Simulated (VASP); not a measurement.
# BIr (Fd-3m) in VASP: a series of runs

Runs on BIr. Level: PBE. Tasks: single point.

All numbers are computed with VASP 6.6.1; they aren't measurements. Logs are shortened: lines on timing, memory, paths and dates and some standing lists are left out, and cuts for length are marked.

## 1. The cell of the first run

Symmetry: Fd-3m, No. 227, cubic system. Conventional cell: a = 5.738 Å, b = 5.738 Å, c = 5.738 Å, α = 90.00°, β = 90.00°, γ = 90.00°. Within 3.3 Å of B (site symmetry -43m) lie 4 B at 2.48 Å and 10 Ir at 2.48 to 2.87 Å. Within 3.3 Å of Ir (site symmetry -43m) lie 10 B at 2.48 to 2.87 Å and 4 Ir at 2.48 Å.

The cell was generated, and may not be a known phase.

## 2. Single point, PBE

The input, INCAR:

```
SYSTEM = BIr
PREC = Accurate
ENCUT = 500
EDIFF = 1E-6
ISMEAR = 0
SIGMA = 0.1
LREAL = .False.
LASPH = .True.
NELM = 120
ALGO = Normal
ISIF = 2
LWAVE = .False.
LCHARG = .False.
GGA = PE
NBANDS = 20
GGA_COMPAT = .False.
```

The input, KPOINTS:

```
Automatic mesh
0
Gamma
  14 14 14
  0 0 0
```

The input, POSCAR:

```
BIr
1.0
    0.0000000000      2.8688725848      2.8688725848
    2.8688725848      0.0000000000      2.8688725848
    2.8688725848      2.8688725848      0.0000000000
B Ir
2 2
Direct
    0.7500000000      0.7500000000      0.7500000000
    0.5000000000      0.5000000000      0.5000000000
    0.2500000000      0.2500000000      0.2500000000
    0.0000000000      0.0000000000      0.0000000000
```

Potentials or basis: VASP PAW PBE potentials, release 64 (B, Ir).

Run with:

```
> cat potpaw_PBE.64/B/POTCAR potpaw_PBE.64/Ir/POTCAR > POTCAR
> mpirun -np 1 vasp_std > vasp.out
```

OUTCAR:

```text
SYSTEM = BIr
   PREC = Accurate
   ENCUT = 500
   EDIFF = 1E-6
   ISMEAR = 0
   LREAL = .False.
   LASPH = .True.
   NELM = 120
   ISIF = 2
   GGA = PE

 ion  position               nearest neighbor table
   1  0.750  0.750  0.750-   4 2.48   4 2.48   4 2.48   4 2.48
   2  0.500  0.500  0.500-   3 2.48   3 2.48   3 2.48   3 2.48
   3  0.250  0.250  0.250-   4 2.48   4 2.48   4 2.48   2 2.48   4 2.48   2 2.48   2 2.48   2 2.48

   4  0.000  0.000  0.000-   1 2.48   1 2.48   1 2.48   1 2.48   3 2.48   3 2.48   3 2.48   3 2.48

  LATTYP: Found a face centered cubic cell.
 ALAT       =     5.7377451696

  Lattice vectors:

 A1 = (   0.0000000000,   2.8688725848,   2.8688725848)
 A2 = (   2.8688725848,   0.0000000000,   2.8688725848)
 A3 = (   2.8688725848,   2.8688725848,   0.0000000000)

Analysis of symmetry for initial positions (statically):
=====================================================================
 Subroutine PRICEL returns:
 Original cell was already a primitive cell.

 Routine SETGRP: Setting up the symmetry group for a
 face centered cubic supercell.

 Subroutine GETGRP returns: Found 48 space group operations
 (whereof 24 operations were pure point group operations)
 out of a pool of 48 trial point group operations.

The static configuration has the point symmetry T_d .
 The point group associated with its full space group is O_h .

Analysis of symmetry for dynamics (positions and initial velocities):
=====================================================================
 Subroutine PRICEL returns:
 Original cell was already a primitive cell.

 Routine SETGRP: Setting up the symmetry group for a
 face centered cubic supercell.

 Subroutine GETGRP returns: Found 48 space group operations
 (whereof 24 operations were pure point group operations)
 out of a pool of 48 trial point group operations.

The dynamic configuration has the point symmetry T_d .
 The point group associated with its full space group is O_h .

 Subroutine INISYM returns: Found 48 space group operations
 (whereof 24 operations are pure point group operations),
 and found     1 'primitive' translations

----------------------------------------------------------------------------------------

                                     Primitive cell

  volume of cell :      47.2241

  direct lattice vectors                    reciprocal lattice vectors
     0.000000000  2.868872585  2.868872585    -0.174284492  0.174284492  0.174284492
     2.868872585  0.000000000  2.868872585     0.174284492 -0.174284492  0.174284492
     2.868872585  2.868872585  0.000000000     0.174284492  0.174284492 -0.174284492

  length of vectors
     4.057198518  4.057198518  4.057198518     0.301869594  0.301869594  0.301869594

  position of ions in fractional coordinates (direct lattice)
     0.750000000  0.750000000  0.750000000
     0.500000000  0.500000000  0.500000000
     0.250000000  0.250000000  0.250000000
     0.000000000  0.000000000  0.000000000

  ion indices of the primitive-cell ions
   primitive index   ion index
                 1           1
                 2           2
                 3           3
                 4           4

----------------------------------------------------------------------------------------

 KPOINTS: Automatic mesh

Automatic generation of k-mesh.
 Grid dimensions read from file:
 generate k-points for:   14   14   14

 Generating k-lattice:

  Cartesian coordinates                     Fractional coordinates (reciprocal lattice)
    -0.012448892  0.012448892  0.012448892     0.071428571  0.000000000  0.000000000
     0.012448892 -0.012448892  0.012448892     0.000000000  0.071428571  0.000000000
     0.012448892  0.012448892 -0.012448892     0.000000000  0.000000000  0.071428571

  Length of vectors
     0.021562114  0.021562114  0.021562114

  Shift w.r.t. Gamma in fractional coordinates (k-lattice)
     0.000000000  0.000000000  0.000000000

 Subroutine IBZKPT returns following result:
 ===========================================

 Found    104 irreducible k-points:

 Following reciprocal coordinates:
            Coordinates               Weight
  0.000000  0.000000  0.000000      1.000000
  0.071429  0.000000  0.000000      8.000000
  0.142857  0.000000  0.000000      8.000000
  0.214286  0.000000  0.000000      8.000000
  0.285714  0.000000  0.000000      8.000000
  0.357143  0.000000  0.000000      8.000000
[... 16 lines left out ...]
  0.214286  0.142857  0.000000     24.000000
  0.285714  0.142857  0.000000     24.000000
 [... further k-points ...]
   k-points           NKPTS =    104   k-points in BZ     NKDIM =    104   number of bands    NBANDS=     20
   number of dos      NEDOS =    301   number of ions     NIONS =      4
   total plane-waves  NPLWV =  27000
   dimension x,y,z NGX =    30 NGY =   30 NGZ =   30
   dimension x,y,z NGXF=    60 NGYF=   60 NGZF=   60
   ions per type =               2   2
   NGX,Y,Z   is equivalent  to a cutoff of  12.29, 12.29, 12.29 a.u.
   NGXF,Y,Z  is equivalent  to a cutoff of  24.59, 24.59, 24.59 a.u.
 SYSTEM =  BIr
   PREC   = accura    normal or accurate (medium, high low for compatibility)
   ISTART =      0    job   : 0-new  1-cont  2-samecut
   ICHARG =      2    charge: 1-file 2-atom 10-const
   ISPIN  =      1    spin polarized calculation?
   LNONCOLLINEAR =      F non collinear calculations
   LSORBIT =      F    spin-orbit coupling
   LASPH  =      T    aspherical Exc in radial PAW
   ENCUT  =  500.0 eV  36.75 Ry    6.06 a.u.   7.40  7.40  7.40*2*pi/ulx,y,z
   NELM   =    120;   NELMIN=  2; NELMDL= -5     # of ELM steps
   EDIFF  = 0.1E-05   stopping-criterion for ELM
   LREAL  =      F    real-space projection
   EDIFFG = 0.1E-04   stopping-criterion for IOM
   NSW    =      0    number of steps for IOM
   IBRION =     -1    ionic relax: 0-MD 1-quasi-New 2-CG
   NFREE  =      0    steps in history (QN), initial steepest desc. (CG)
   ISIF   =      2    stress and relaxation
   ISYM   =      2    0-nonsym 1-usesym 2-fastsym
   POTIM  = 0.5000    time-step for ionic-motion
   TEBEG  =    0.0;   TEEND  =   0.0 temperature during run
   PSTRESS=    0.0 pullay stress
   NELECT =      24.0000    total number of electrons
   NUPDOWN=      -1.0000    fix difference up-down
   EMIN   =  10.00;   EMAX   =-10.00  energy-range for DOS
   EFERMI =   0.00;   METHOD = LEGACY
   ISMEAR =     0;   SIGMA  =   0.10  broadening in eV -4-tet -1-fermi 0-gaus
   EFERMI_NEDOS =   21; number of points for ismear=-14 and -15
   IALGO  =     38    algorithm
   IMIX   =      4    mixing-type and parameters
     AMIX     =   0.40;   BMIX     =  1.00
     AMIX_MAG =   1.60;   BMIX_MAG =  1.00
  volume/ion in A,a.u.               =      11.81        79.67
  Fermi-wavevector in a.u.,A,eV,Ry     =   1.306444  2.468820 23.222353  1.706795
  Thomas-Fermi vector in A             =   2.437245
   LORBIT       =      0    0 simple, 1 ext, 2 COOP (PROOUT), +10 PAW based schemes
   GGA     = PE    functional components
   LHFCALC =     F    Hartree Fock is set to
   AEXX    =    0.0000 exact exchange contribution
   IVDW    =     0    specifies the selected vdW correction
   LEPSILON=     F    determine dielectric tensor
   LRPA    =     F    only Hartree local field effects (RPA)
 non-spin polarized calculation
 Gauss-broadening in eV      SIGMA  =   0.10
  energy-cutoff  :      500.00
  volume of cell :       47.22
 maximum number of plane-waves:      1243
 NGX is ok and might be reduce to    30
   NGX = 15   NGY = 15   NGZ = 15

 number of electron      24.0000002 magnetization

 Free energy of the ion-electron system (eV)
  ---------------------------------------------------
  ext. energy  EPLUGINS =         0.00000000
  ---------------------------------------------------
  free energy    TOTEN  =       -26.08254215 eV

  energy without entropy =      -26.06487627  energy(sigma->0) =      -26.07370921

 E-fermi :   8.2303     XC(G=0): -12.8076

 val. band max:        8.2217369955   @ k =  -0.2857   0.2143   0.0714
 cond. band min:       8.2377698102   @ k =  -0.2143   0.0714   0.0000
 fundamental gap:      0.0160328147
 Fermi energy:         8.2303097701

 k-point     1 :       0.0000    0.0000    0.0000
  band No.  band energies     occupation
      1      -4.1854      2.00000
      2       2.6465      2.00000
      3       2.6465      2.00000
      4       2.6465      2.00000
      5       2.9727      2.00000
      6       2.9727      2.00000
[... 12 lines left out ...]
     19      13.9509      0.00000
     20      18.1318      0.00000

 k-point     2 :       0.0714    0.0000    0.0000
  band No.  band energies     occupation
      1      -4.1077      2.00000
      2       2.4530      2.00000
      3       2.4530      2.00000
      4       2.6129      2.00000
      5       3.2146      2.00000
      6       3.2146      2.00000
[... 12 lines left out ...]
     19      13.8274      0.00000
     20      18.0943      0.00000

 k-point     3 :       0.1429    0.0000    0.0000
  band No.  band energies     occupation
      1      -3.8780      2.00000
      2       2.2205      2.00000
      3       2.2205      2.00000
      4       2.5037      2.00000
      5       3.5399      2.00000
      6       3.5399      2.00000
[... 12 lines left out ...]
     19      13.4801      0.00000
     20      18.0163      0.00000

 k-point     4 :       0.2143    0.0000    0.0000
  band No.  band energies     occupation
      1      -3.5071      2.00000
      2       2.0542      2.00000
      3       2.0542      2.00000
      4       2.1560      2.00000
      5       3.0200      2.00000
      6       3.6535      2.00000
[... 429 lines left out ...]
 k-point    23 :       0.2143    0.1429    0.0000
  band No.  band energies     occupation
      1      -3.5024      2.00000
      2       1.2525      2.00000
      3       2.8236      2.00000
      4       2.9284      2.00000
      5       3.1146      2.00000
      6       3.4029      2.00000
[... 12 lines left out ...]
     19      14.0316      0.00000
     20      15.6430      0.00000

 k-point    24 :       0.2857    0.1429    0.0000
  band No.  band energies     occupation
      1      -3.0985      2.00000
      2       1.0172      2.00000
      3       2.3839      2.00000
      4       2.6948      2.00000
      5       3.0069      2.00000
      6       3.3557      2.00000
[... 12 lines left out ...]
     19      14.2915      0.00000
     20      15.7212      0.00000

 [... further k-points ...]

------------------------ aborting loop because EDIFF is reached ----------------------------------------

  FORCE on cell =-STRESS in cart. coord.  units (eV):
  Direction    XX          YY          ZZ          XY          YZ          ZX
  --------------------------------------------------------------------------------------
  -------------------------------------------------------------------------------------
  Total        0.0829390      0.0829390      0.0829390     -0.0000000     -0.0000000     -0.0000000
  in kB        2.8138808      2.8138808      2.8138808     -0.0000000     -0.0000000     -0.0000000
  external PRESSURE =       2.8138808 kB  Pullay stress =       0.0000000 kB

 VOLUME and BASIS-vectors are now :
 -----------------------------------------------------------------------------
  energy-cutoff  :      500.00
  volume of cell :       47.22
      direct lattice vectors                 reciprocal lattice vectors
     0.000000000  2.868872585  2.868872585    -0.174284492  0.174284492  0.174284492
     2.868872585  0.000000000  2.868872585     0.174284492 -0.174284492  0.174284492
     2.868872585  2.868872585  0.000000000     0.174284492  0.174284492 -0.174284492

 POSITION                                       TOTAL-FORCE (eV/Angst)
 -----------------------------------------------------------------------------------
      4.30331      4.30331      4.30331         0.000000      0.000000      0.000000
      2.86887      2.86887      2.86887        -0.000000     -0.000000     -0.000000
      1.43444      1.43444      1.43444        -0.000000      0.000000      0.000000
      0.00000      0.00000      0.00000        -0.000000     -0.000000      0.000000
 -----------------------------------------------------------------------------------
    total drift:                                0.000000     -0.000000      0.000000

  FREE ENERGIE OF THE ION-ELECTRON SYSTEM (eV)
  ---------------------------------------------------
  free  energy   TOTEN  =       -26.0825421460 eV

  energy  without entropy=      -26.0648762696  energy(sigma->0) =      -26.07370921
```

It took 67 s on 1 thread of Intel Xeon (Emerald Rapids), shared host; peak memory 0.23 GiB.

Results:

| Quantity | Value |
| --- | --- |
| Free energy | -26.0825 eV |
| Pressure | 0.3 GPa |
| Band gap on the k mesh | zero (bands 12 and 13 overlap by 1.11 eV) |

Caveat: spin-orbit coupling is left out, which moves the levels of the heavy elements.

## 3. Single point, PBE

This run uses another cell than the first one, of 9.16 Å³/atom.

The input, INCAR:

```
SYSTEM = BIr
PREC = Accurate ; ENCUT = 500
EDIFF = 1E-6 ; ISMEAR = 0
SIGMA = 0.1 ; LREAL = .False.
LASPH = .True. ; NELM = 120
ALGO = Normal ; ISIF = 2
LWAVE = .False. ; LCHARG = .True.
GGA = PE ; LELF = .True.
LVHAR = .True. ; NBANDS = 20
GGA_COMPAT = .False.
```

The input, KPOINTS:

```
regular mesh
0
Gamma
  6 6 6
  0 0 0
```

The input, POSCAR:

```
BIr
1.0
    0.0000000000      2.6364132400      2.6364132400
    2.6364132400      0.0000000000      2.6364132400
    2.6364132400      2.6364132400      0.0000000000
B Ir
2 2
Direct
    0.2500000000      0.2500000000      0.2500000000
    0.0000000000      0.0000000000      0.0000000000
    0.7500000000      0.7500000000      0.7500000000
    0.5000000000      0.5000000000      0.5000000000
```

Potentials or basis: VASP PAW PBE potentials, release 64 (B, Ir).

Run with:

```
> cat potpaw_PBE.64/B/POTCAR potpaw_PBE.64/Ir/POTCAR > POTCAR
> mpirun -np 1 vasp_std > vasp.out
```

It took 14 s on 1 thread of Intel Xeon (Emerald Rapids), shared host; peak memory 0.16 GiB.

It converged, with:

* Free energy: -23.0097 eV
* Pressure: 115.2 GPa
* Band gap on the k mesh: zero (bands 12 and 13 overlap by 1.79 eV)

Levels at points of the mesh, in eV from the Fermi level:
```
           k point  band 9  band 10  band 11  band 12  band 13  band 14  band 15  band 16
(0.00, 0.00, 0.00)   -5.41    -0.24     0.65     0.65     0.79     0.79     0.79     4.27
(0.50, 0.00, 0.00)   -2.47    -2.47    -1.24    -1.24     1.42     3.26     3.26     3.68
(0.50, 0.50, 0.00)   -4.16    -4.16    -1.29    -1.29    -0.65    -0.65     3.61     3.61
```

Caveat: the cell stands under pressure; spin-orbit coupling is left out, which moves the levels of the heavy elements.

The gap in the log of VASP goes by the Fermi energy; the results here count the filled bands.